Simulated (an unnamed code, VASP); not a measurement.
# Cross-check of H87C40Br5N10O6 between VASP and the unnamed code, part 2 of 2

One calculation is typed for both programs; each brings its own data sets. How far apart do they land? The cell is taken from a series of runs on this material, whose earlier steps may have relaxed, scaled, displaced or heated it; both programs get it as it stands.

VASP 6.6.1 and the unnamed code.

So far. Step 2 (VASP: single point, PBE with D3(BJ)): The run ends at a pressure of 1.66 GPa, with forces up to 4.4 eV/Å.

### Step 3. The unnamed code: single point, PBE with D3(BJ)

Level of this step: the unnamed code beside VASP: Kohn-Sham DFT, plane waves, PBE with D3(BJ) (unnamed code).

The unnamed code runs on its default PAW (the set named soft_2) files.

The same cell, functional and mesh now go to the unnamed code, which takes its cutoff from its data sets.

input.yaml

```yaml
crystal:
  lattice:
    - [11.67513, 0.0, 0.0]
    - [0.0, 11.67513, 0.0]
    - [0.0, 0.0, 11.67513]
  atoms:
    - { symbol: C, position: [0.70812, 0.20958, 0.88557] }
    - { symbol: C, position: [0.65916, 0.25202, 0.99812] }
    - { symbol: C, position: [0.53636, 0.22493, 0.98955] }
    - { symbol: C, position: [0.47961, 0.23179, 0.09902] }
    - { symbol: "N", position: [0.50483, 0.33567, 0.15152] }
    - { symbol: C, position: [0.53086, 0.35952, 0.26575] }
    - { symbol: C, position: [0.53847, 0.47489, 0.27872] }
    - { symbol: "N", position: [0.51435, 0.52422, 0.17014] }
    - { symbol: C, position: [0.52232, 0.64028, 0.13844] }
    - { symbol: C, position: [0.48575, 0.43627, 0.09696] }
    - { symbol: H, position: [0.66381, 0.25445, 0.81919] }
    - { symbol: H, position: [0.80274, 0.21172, 0.8799] }
    - { symbol: H, position: [0.68508, 0.11715, 0.87053] }
    - { symbol: H, position: [0.69406, 0.2019, 0.0724] }
    - { symbol: H, position: [0.67152, 0.3427, 0.00667] }
    - { symbol: H, position: [0.50659, 0.28056, 0.9259] }
    - { symbol: H, position: [0.52084, 0.138, 0.96162] }
    - { symbol: H, position: [0.51228, 0.15979, 0.14985] }
    - { symbol: H, position: [0.39083, 0.23613, 0.08233] }
    - { symbol: H, position: [0.54891, 0.29153, 0.32572] }
    - { symbol: H, position: [0.56895, 0.53508, 0.34194] }
    - { symbol: H, position: [0.61218, 0.6557, 0.11714] }
    - { symbol: H, position: [0.51318, 0.6977, 0.20701] }
    - { symbol: H, position: [0.46713, 0.67156, 0.06642] }
    - { symbol: H, position: [0.46718, 0.44774, 0.00626] }
    - { symbol: C, position: [0.99322, 0.16807, 0.53768] }
    - { symbol: C, position: [0.97139, 0.14304, 0.6607] }
    - { symbol: C, position: [0.94022, 0.01975, 0.66362] }
    - { symbol: C, position: [0.95703, 0.96346, 0.77311] }
    - { symbol: "N", position: [0.07807, 0.9259, 0.78904] }
    - { symbol: C, position: [0.15867, 0.97911, 0.86066] }
    - { symbol: C, position: [0.2559, 0.91227, 0.86216] }
    - { symbol: "N", position: [0.23174, 0.82063, 0.78837] }
    - { symbol: C, position: [0.3194, 0.73566, 0.75856] }
    - { symbol: C, position: [0.1202, 0.82862, 0.74892] }
    - { symbol: H, position: [0.98745, 0.25756, 0.5265] }
    - { symbol: H, position: [0.083, 0.1547, 0.50699] }
    - { symbol: H, position: [0.92689, 0.13814, 0.47612] }
    - { symbol: H, position: [0.05214, 0.16089, 0.70605] }
    - { symbol: H, position: [0.90186, 0.19744, 0.69429] }
    - { symbol: H, position: [0.99364, 0.97973, 0.60045] }
    - { symbol: H, position: [0.8519, 0.01974, 0.62046] }
    - { symbol: H, position: [0.9028, 0.88852, 0.77642] }
    - { symbol: H, position: [0.94933, 0.02005, 0.84646] }
    - { symbol: H, position: [0.12869, 0.05282, 0.90848] }
    - { symbol: H, position: [0.33013, 0.92223, 0.90693] }
    - { symbol: H, position: [0.36492, 0.7677, 0.68025] }
    - { symbol: H, position: [0.27765, 0.65484, 0.74179] }
    - { symbol: H, position: [0.37666, 0.71977, 0.83781] }
    - { symbol: H, position: [0.07158, 0.76664, 0.69265] }
    - { symbol: C, position: [0.79632, 0.40652, 0.22554] }
    - { symbol: C, position: [0.92783, 0.40423, 0.23048] }
    - { symbol: C, position: [0.97188, 0.3208, 0.14434] }
    - { symbol: C, position: [0.09369, 0.32871, 0.11783] }
    - { symbol: "N", position: [0.16386, 0.30729, 0.21411] }
    - { symbol: C, position: [0.20134, 0.20081, 0.24774] }
    - { symbol: C, position: [0.2643, 0.21641, 0.34034] }
    - { symbol: "N", position: [0.26014, 0.33318, 0.36839] }
    - { symbol: C, position: [0.29838, 0.39222, 0.47547] }
    - { symbol: C, position: [0.20998, 0.3891, 0.28055] }
    - { symbol: H, position: [0.76188, 0.4591, 0.29582] }
    - { symbol: H, position: [0.75765, 0.32341, 0.24882] }
    - { symbol: H, position: [0.7684, 0.4486, 0.14672] }
    - { symbol: H, position: [0.96115, 0.38042, 0.31328] }
    - { symbol: H, position: [0.96604, 0.4858, 0.21012] }
    - { symbol: H, position: [0.94731, 0.23208, 0.16436] }
    - { symbol: H, position: [0.931, 0.33535, 0.05871] }
    - { symbol: H, position: [0.11518, 0.40928, 0.07783] }
    - { symbol: H, position: [0.12406, 0.28013, 0.04454] }
    - { symbol: H, position: [0.16671, 0.1291, 0.19404] }
    - { symbol: H, position: [0.30525, 0.17438, 0.40969] }
    - { symbol: H, position: [0.3087, 0.3274, 0.5443] }
    - { symbol: H, position: [0.2263, 0.45033, 0.49945] }
    - { symbol: H, position: [0.37437, 0.4436, 0.44977] }
    - { symbol: H, position: [0.19179, 0.48052, 0.2732] }
    - { symbol: C, position: [0.96965, 0.9791, 0.17906] }
    - { symbol: C, position: [0.99275, 0.85206, 0.17489] }
    - { symbol: C, position: [0.95194, 0.80187, 0.05732] }
    - { symbol: C, position: [0.94923, 0.66643, 0.07069] }
    - { symbol: "N", position: [0.90851, 0.61076, 0.96659] }
    - { symbol: C, position: [0.80097, 0.57975, 0.92907] }
    - { symbol: C, position: [0.81054, 0.51796, 0.82886] }
    - { symbol: "N", position: [0.92512, 0.51178, 0.81797] }
    - { symbol: C, position: [0.97279, 0.47124, 0.71361] }
    - { symbol: C, position: [0.98538, 0.56091, 0.90084] }
    - { symbol: H, position: [0.98302, 0.01855, 0.26283] }
    - { symbol: H, position: [0.87856, 0.98463, 0.15583] }
    - { symbol: H, position: [0.02222, 0.01945, 0.10782] }
    - { symbol: H, position: [0.08075, 0.84762, 0.17934] }
    - { symbol: H, position: [0.96018, 0.80855, 0.25375] }
    - { symbol: H, position: [0.87012, 0.84106, 0.03721] }
    - { symbol: H, position: [0.01358, 0.81414, 0.98688] }
    - { symbol: H, position: [0.88769, 0.65807, 0.13816] }
    - { symbol: H, position: [0.03491, 0.63239, 0.09219] }
    - { symbol: H, position: [0.73042, 0.60726, 0.98455] }
    - { symbol: H, position: [0.74419, 0.48883, 0.76248] }
    - { symbol: H, position: [0.97428, 0.38037, 0.72803] }
    - { symbol: H, position: [0.91619, 0.487, 0.64065] }
    - { symbol: H, position: [0.0534, 0.52027, 0.70159] }
    - { symbol: H, position: [0.07672, 0.56501, 0.91236] }
    - { symbol: C, position: [0.76793, 0.66835, 0.5029] }
    - { symbol: C, position: [0.75141, 0.79142, 0.52388] }
    - { symbol: C, position: [0.72439, 0.84364, 0.40687] }
    - { symbol: C, position: [0.69062, 0.96621, 0.40618] }
    - { symbol: "N", position: [0.58493, 0.98571, 0.45946] }
    - { symbol: C, position: [0.48768, 0.91697, 0.45175] }
    - { symbol: C, position: [0.41586, 0.94948, 0.53652] }
    - { symbol: "N", position: [0.46706, 0.04229, 0.58507] }
    - { symbol: C, position: [0.42542, 0.09825, 0.68197] }
    - { symbol: C, position: [0.569, 0.07253, 0.53792] }
    - { symbol: H, position: [0.68702, 0.62676, 0.51408] }
    - { symbol: H, position: [0.82451, 0.63768, 0.57123] }
    - { symbol: H, position: [0.80584, 0.64057, 0.41735] }
    - { symbol: H, position: [0.83012, 0.82194, 0.56296] }
    - { symbol: H, position: [0.68269, 0.8029, 0.58281] }
    - { symbol: H, position: [0.66999, 0.79616, 0.35317] }
    - { symbol: H, position: [0.79848, 0.83699, 0.35786] }
    - { symbol: H, position: [0.75023, 0.02016, 0.45391] }
    - { symbol: H, position: [0.67673, 0.9997, 0.32241] }
    - { symbol: H, position: [0.49521, 0.84443, 0.39303] }
    - { symbol: H, position: [0.32593, 0.92709, 0.56261] }
    - { symbol: H, position: [0.33189, 0.07633, 0.69628] }
    - { symbol: H, position: [0.43796, 0.18393, 0.6731] }
    - { symbol: H, position: [0.46867, 0.06088, 0.75617] }
    - { symbol: H, position: [0.63496, 0.12736, 0.57003] }
    - { symbol: O, position: [0.62713, 0.92406, 0.10631] }
    - { symbol: H, position: [0.64551, 0.90364, 0.02518] }
    - { symbol: H, position: [0.54214, 0.92724, 0.1164] }
    - { symbol: O, position: [0.18822, 0.92943, 0.3831] }
    - { symbol: H, position: [0.2305, 0.91531, 0.30996] }
    - { symbol: H, position: [0.13694, 0.86288, 0.39973] }
    - { symbol: O, position: [0.40729, 0.49924, 0.68562] }
    - { symbol: H, position: [0.46013, 0.44998, 0.6396] }
    - { symbol: H, position: [0.3448, 0.45091, 0.71873] }
    - { symbol: O, position: [0.22618, 0.67107, 0.05227] }
    - { symbol: H, position: [0.28548, 0.63845, 0.99979] }
    - { symbol: H, position: [0.25974, 0.73658, 0.09608] }
    - { symbol: O, position: [0.3763, 0.67874, 0.4754] }
    - { symbol: H, position: [0.29692, 0.70364, 0.45504] }
    - { symbol: H, position: [0.37284, 0.62166, 0.53916] }
    - { symbol: O, position: [0.53409, 0.58403, 0.86612] }
    - { symbol: H, position: [0.56781, 0.66124, 0.8507] }
    - { symbol: H, position: [0.48378, 0.56126, 0.80065] }
    - { symbol: Br, position: [0.09449, 0.68802, 0.44249] }
    - { symbol: Br, position: [0.23016, 0.35835, 0.82864] }
    - { symbol: Br, position: [0.6567, 0.82314, 0.84203] }
    - { symbol: Br, position: [0.34626, 0.91043, 0.155] }
    - { symbol: Br, position: [0.59945, 0.35956, 0.57016] }
kpoints:
  mp_grid: { grid: [1, 1, 1] }
hamiltonian:
  xc: pbe
  dispersion: d3bj
scf:
  occupations: { method: fixed }
output:
  forces: true
  stress: true
  populations: intrinsic
  dos:
    method: { smearing: { sigma: 0.08 } }
    de: 0.1
    projected: { site_lists: { Br: [Br], C: [C], H: [H], "N": ["N"], O: [O] } }
  eigenvalues: true
  write_density: true
  write_potential: true
  volumetric_format: npy
```

On the command line:

```console
$ dft run input.yaml --threads 8 --pin off --max-ram 15872MiB --backend cpu --events-out ev --progress --plain --runs-dir out
```

Numbers of over 12 decimals in the logs are rounded to 6 here.

The log of the run:

```text
Engine: dft, x86_64-unknown-linux-gnu
Pseudopotentials: kind: paw
Pseudopotential: C, paw, valence charge 4, recommended cutoff 420 eV (normal), C.paw
Pseudopotential: N, paw, valence charge 5, recommended cutoff 420 eV (normal), N.paw
Pseudopotential: H, paw, valence charge 1, recommended cutoff 420 eV (normal), H.paw
Pseudopotential: O, paw, valence charge 6, recommended cutoff 420 eV (normal), O.paw
Pseudopotential: Br, paw, valence charge 7, recommended cutoff 420 eV (normal), Br.paw
Functional definition: PBE
  parameter kappa = 0.804
  parameter beta = 0.066725
  exchange = pbe_x(kappa = kappa, mu = beta*pi^2/3)
  correlation = pbe_c(beta = beta)
Crystal: 148 atoms, lattice volume = 1591.421 Å³
Basis set: ecut = 420 eV, 31103 PW (Γ), exchange–correlation on 160×160×160 points (8 copies of the dense FFT grid, shifted against one another)
Bands: 332, of which v1, the nominal top of the filled ones, is band 184 counted from 1 (183 counted from 0)
Symmetry: 1 space group operations
Space group: P1 (ITA 1), of the structure as read, at distance tolerance 1.2e-4 Å
k-points: 1
Non-local potential: C, projectors of the file, l = 0: 2, l = 1: 2, l = 2: 1
Non-local potential: N, projectors of the file, l = 0: 2, l = 1: 2, l = 2: 1
Non-local potential: H, projectors of the file, l = 0: 2, l = 1: 1
Non-local potential: O, projectors of the file, l = 0: 2, l = 1: 2, l = 2: 1
Non-local potential: Br, projectors of the file, l = 0: 2, l = 1: 2, l = 2: 2
PAW form: soft (Blöchl's): semilocal exchange-correlation on the pseudo side does not see the compensation charge
PAW one-centre angular grid: C, 110 points (default); XC on 64 Gauss nodes
PAW one-centre angular grid: N, 110 points (default); XC on 64 Gauss nodes
PAW one-centre angular grid: H, 110 points (default); XC on 64 Gauss nodes
PAW one-centre angular grid: O, 110 points (default); XC on 64 Gauss nodes
PAW one-centre angular grid: Br, 110 points (default); XC on 64 Gauss nodes
Initial density: superposition of atomic densities (neutral atoms: chi_scale 0, normalization atom), corrected by the library's trained network
Initial wavefunctions: pseudopotential atomic-orbital guess
Functional: x = pbe(κ = 0.804, μ = 0.219515), c = pbe(β = 0.066725)
SCF iter   1: F=—  HF=-32601.466125 eV  |F-HF|=—  |Δ(HF+E_count)|=         —  Δρ=5.93e-3  dr2=1.05e0  ethr=1.77e-3  ⟨swp⟩=5.0  Hψ=1174  notcnv=0  defer=145
preconditioner: auto → Resta (q_TF=auto, 2.137 Å⁻¹)  ε∞=2.3  [insulator: Δε(μ)=3.118 eV  Ē_g=15.390 eV  n_scr=250 (ndim 8)  ℏωp=17.6 eV  f_vac=0.184  ε∞_Penn≈2.3]
SCF iter   2: F=—  HF=-32601.200779 eV  |F-HF|=—  |Δ(HF+E_count)|=   2.65e-1  Δρ=2.80e-3  dr2=1.93e-1  ethr=2.85e-4  ⟨swp⟩=3.0  Hψ=568  notcnv=0  defer=146
SCF iter   3: F=—  HF=-32601.159296 eV  |F-HF|=—  |Δ(HF+E_count)|=   4.15e-2  Δρ=1.36e-3  dr2=4.79e-2  ethr=5.25e-5  ⟨swp⟩=2.0  Hψ=374  notcnv=0  defer=146
SCF iter   4: F=—  HF=-32601.149440 eV  |F-HF|=—  |Δ(HF+E_count)|=   9.86e-3  Δρ=4.93e-4  dr2=5.38e-3  ethr=1.30e-5  ⟨swp⟩=3.0  Hψ=377  notcnv=0  defer=146
SCF iter   5: F=—  HF=-32601.149105 eV  |F-HF|=—  |Δ(HF+E_count)|=   3.34e-4  Δρ=2.10e-4  dr2=8.02e-4  ethr=1.46e-6  ⟨swp⟩=2.0  Hψ=560  notcnv=0  defer=146
SCF iter   6: F=—  HF=-32601.149202 eV  |F-HF|=—  |Δ(HF+E_count)|=   9.67e-5  Δρ=9.25e-5  dr2=1.50e-4  ethr=2.18e-7  ⟨swp⟩=2.0  Hψ=357  notcnv=0  defer=144
SCF iter   7: F=—  HF=-32601.149200 eV  |F-HF|=—  |Δ(HF+E_count)|=   1.62e-6  Δρ=2.60e-5  dr2=1.00e-5  ethr=4.08e-8  ⟨swp⟩=2.0  Hψ=371  notcnv=0  defer=143
SCF iter   8: F=—  HF=-32601.149276 eV  |F-HF|=—  |Δ(HF+E_count)|=   7.58e-5  Δρ=1.04e-5  dr2=1.77e-6  ethr=2.72e-9  ⟨swp⟩=2.0  Hψ=372  notcnv=0  defer=143
SCF iter   9: F=—  HF=-32601.149277 eV  |F-HF|=—  |Δ(HF+E_count)|=   8.66e-7  Δρ=3.30e-6  dr2=1.83e-7  ethr=4.80e-10  ⟨swp⟩=2.0  Hψ=373  notcnv=0  defer=143
SCF iter  10: F=-32601.149277 eV  HF=-32601.149277 eV  |F-HF|=1.52e-8  |Δ(HF+E_count)|=   1.29e-7  Δρ=1.00e-6  dr2=1.73e-8  ethr=2.72e-11  ⟨swp⟩=24.0  Hψ=3530  notcnv=0
SCF 1 converged in 10 iterations: F = -32601.149277 eV  dr2 = 1.73e-8
  greatest PAW one-centre occupation: 0.913 electrons in one spin orbital (limit 2), on the Br atom at site 143 (counted from 0), in its partial waves of l = 0
SCF converged after 10 iterations
Free energy (F): -32601.149277 eV
Harris-Foulkes:  -32601.149277 eV  (|F-HF|=1.52e-8)
Internal energy: -32601.149277 eV  (E = F + TS)
E sigma→0 (E₀):  -32601.149277 eV
Fermi energy:    0.009119 eV
--- Per-component energies (eV) ---
  E_band       = -2850.240802
  E_kinetic    = 7917.564019
  E_local      = -24842.256571  (includes V_loc(G=0)·N_el)
  E_nonlocal   = 2338.791173
  E_hartree    = 8885.436140
  E_xc         = -5064.088067
  E_vxc        = -5224.429511  (∫ρ·V_xc dr)
  E_paw        = -17489.405721  (= ΣΔE_a)
  E_vpaw       = -810.680514  (= ΣTr[D̂ρ^β])
[...]
atom 114  H      0.18647734     0.81589659    -0.14774340
  atom 115  H     -0.72260711     0.27889022     0.86038372
  atom 116  H     -1.61078394    -1.14794348    -0.42971409
  atom 117  H      2.15312487     0.08841717    -1.08678096
  atom 118  H      0.47694465     0.03729260    -0.22641326
  atom 119  H      0.67653727     0.21924306    -1.45513770
  atom 120  H     -0.71476130     0.27860902     0.32888279
  atom 121  H      1.26469420     0.05750959    -0.64043880
  atom 122  H      0.94480586     0.51703452    -0.35579677
  atom 123  H      0.39276839     3.21232332     0.11470585
  atom 124  H      0.21814082     0.33623229     0.36881351
  atom 125  H      0.04323747     0.61454825     0.21621549
  atom 126  O     -0.06141247     0.17281155     0.08720740
  atom 127  H     -0.63422238     0.03709913     0.50444443
  atom 128  H      0.69770330    -0.23731570    -0.47527096
  atom 129  O     -0.05043850     0.36939359    -0.07687276
  atom 130  H     -0.46260924    -0.16918576     0.69533859
  atom 131  H      0.70112091     0.24828594    -0.43140048
  atom 132  O     -0.34997427     0.48739367    -0.27823613
  atom 133  H     -0.05673592    -0.00754904     0.43405481
  atom 134  H      0.42981143    -0.00211778    -0.06423613
  atom 135  O      0.54261341    -0.54243617    -0.56774065
  atom 136  H     -0.71362952     0.73616163     0.99217060
  atom 137  H      0.15954853    -0.30444375    -0.52023733
[...]
atom 141  O     -0.36183844    -0.12406491     0.14255464
  atom 142  H     -0.20354690    -0.38457671    -0.10134550
  atom 143  H      0.52224761     0.05946357     0.06720543
  atom 144  Br    -0.24308830    -0.46192450     0.28349783
  atom 145  Br    -0.15253780    -0.17112697     0.31372446
  atom 146  Br     0.09936223     0.45263263    -0.08742877
  atom 147  Br    -0.00766970     0.02825156    -0.16395030
  atom 148  Br     0.35986376    -0.22579067    -0.17845969
  max |Σ_I F_I| component: 3.67e-5 eV/Å
--- Stress (GPa, compression-positive) ---
        1.547080      -0.799558      -1.643012
       -0.799558       2.349130       0.422372
       -1.643012       0.422372       1.156310
  P = ⅓ Tr σ = 1.6842 GPa (16.842 kbar)
--- Band table (eV) ---
  k-point 0: bands = [... 180 lower, -0.0994, -0.0599, -0.0053, 0.0091, 2.6529, 2.8456, 2.9072, 3.0537, ... 144 higher]
--- intrinsic populations: 148 sites ---
  site symbol       q [e]
     0      C      4.5182
     1      C      4.3070
     2      C      4.3349
     3      C      4.2427
     4      N      4.9910
     5      C      4.1285
     6      C      4.1138
     7      N      4.9910
     8      C      4.4262
     9      C      3.9993
    10      H      0.8149
    11      H      0.8485
    12      H      0.8311
    13      H      0.8514
    14      H      0.8382
    15      H      0.8119
    16      H      0.8114
    17      H      0.7981
    18      H      0.7927
    19      H      0.7762
    20      H      0.7689
    21      H      0.8089
    22      H      0.7741
    23      H      0.7884
[...]
140      O      6.8566
   141      H      0.6702
   142      H      0.6345
   143     Br      7.7115
   144     Br      7.7692
   145     Br      7.6994
   146     Br      7.6545
   147     Br      7.7315
  spilling = 0.000000 (of n_electrons = 368.000000)
```

Run time: 9.2 s. Hardware: 8 threads of Intel Xeon Platinum 8488C (Sapphire Rapids), shared host; peak memory 2 GiB.

The column dr2 measures how far the density is from self-consistency, as an energy; F and HF (Harris–Foulkes) agree once it is small.

### Step 4. Differences

Known differences besides the potentials themselves: fixed occupations in the unnamed code, narrow Gaussian smearing in VASP; the cutoff is 420 eV in the unnamed code and 600 eV in VASP (PREC = Accurate, projectors in real space). Total energies have different zeros and are not compared.

Compared:

```csv
quantity,unnamed code,VASP,difference
pressure (GPa),1.68,1.66,+0.03
gap on the k mesh (eV),2.644,2.648,-0.004
```

Forces on 9 of the 148 atoms, those with the largest forces and the largest differences (eV/Å; atoms numbered as in POSCAR):

```csv
atom,"unnamed code x, y, z","VASP x, y, z"
C14,"-3.829, -0.264, -2.377","-3.754, -0.241, -2.326"
C21,"-2.071, -1.290, -2.687","-2.079, -1.364, -2.709"
C22,"0.826, 1.643, 3.288","0.861, 1.576, 3.325"
C24,"-0.928, -0.442, 1.044","-0.940, -0.338, 1.030"
C32,"-0.102, 0.201, -0.966","0.014, 0.194, -0.967"
C39,"-2.410, -2.623, 2.220","-2.415, -2.589, 2.239"
C40,"-1.268, -3.768, -0.909","-1.208, -3.691, -0.885"
N41,"-0.391, 3.668, 1.955","-0.396, 3.632, 1.954"
N42,"-1.421, -3.370, 0.158","-1.422, -3.332, 0.152"
```

The forces differ by 24 meV/Å r.m.s., which is 2.6 % of the r.m.s. force of 0.911 eV/Å (both taken over all components). A gap on the mesh is an upper bound, since the band edges may lie between its points.

### Step 5. Results

```
r.m.s. force difference (single point, PBE with D3(BJ)) : 2.6 % of the r.m.s. force
```

The r.m.s. force difference is 2.6 % of the r.m.s. force (single point, PBE with D3(BJ)), within the 3 % picked in this series as the mark of a large difference. Such differences can come from data sets, numerical settings and the points named under the comparisons, not from the functional's error against experiment.

[Lines on the potential files, build, host, timing and source positions are cut from VASP's logs without a mark.]

[Logs are printed without paths, hosts, clocks, repeated set-up lines and the standing remarks that a program may print on its own settings, such as how far it seeks lower states.]

[Hosts, paths, dates, database ids (printed as entryN), source tags and the programs' standing remarks are cut or masked in the printed files.]

[VASP runs that did not converge can be left out without a line of their own.]
